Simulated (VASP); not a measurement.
Write the native input for VASP 6.6.1 that does the following.

```
Task                   : single point
Functional             : PBEsol
Potentials or basis    : VASP PAW PBE potentials, release 64 (In_d, Fe)
Cutoff                 : 520 eV
k mesh                 : 12 × 12 × 12
Occupations            : fermi-dirac, width 0.0928 eV
Spin                   : no spin polarisation
Dipole correction      : no
Further INCAR settings : ALGO = Normal; EDIFF = 1e-07; NBANDS = 18
```

The structure of InFe lies in POSCAR:

```
InFe
1.0
    0.0000000000      2.3474740000      2.3474740000
    2.3474740000      0.0000000000      2.3474740000
    2.3474740000      2.3474740000      0.0000000000
In Fe
1 1
Direct
    0.5000000000      0.5000000000      0.5000000000
    0.0000000000      0.0000000000      0.0000000000
```

The cell was built by a generator and needn't be a form met in nature.

The input as run:

INCAR

```
SYSTEM = InFe
  PREC = Accurate
  ENCUT = 520
  EDIFF = 1E-7
  ISMEAR = -1
  SIGMA = 0.0928
  LREAL = .FALSE.
  LASPH = .TRUE.
  NELM = 80
  ALGO = Normal
  ISIF = 2
  LWAVE = .FALSE.
  LCHARG = .TRUE.
  GGA = PS
  LELF = .TRUE.
  LVHAR = .TRUE.
  NBANDS = 18
```

KPOINTS

```
regular mesh
0
G
  12 12 12
  0 0 0
```

Potentials or basis: VASP PAW PBE potentials, release 64 (In_d, Fe).

Command:

```bash
$ cat potpaw_PBE.64/In_d/POTCAR potpaw_PBE.64/Fe/POTCAR > POTCAR
$ mpirun -np 1 vasp_std > vasp.out
```

Results of the run:

```json
{"Pressure": "59.1 GPa", "Band gap on the k mesh": "none (metal or under the smearing width)"}
```

Caveat: the pressure on the cell as given is tens of GPa; the PAW data sets were made with another functional, which shifts forces and pressure a little.

Wall time 47 s on 1 thread of Intel(R) Xeon(R) Platinum 8488C (Sapphire Rapids) (shared host), peak memory 0.17 GiB.
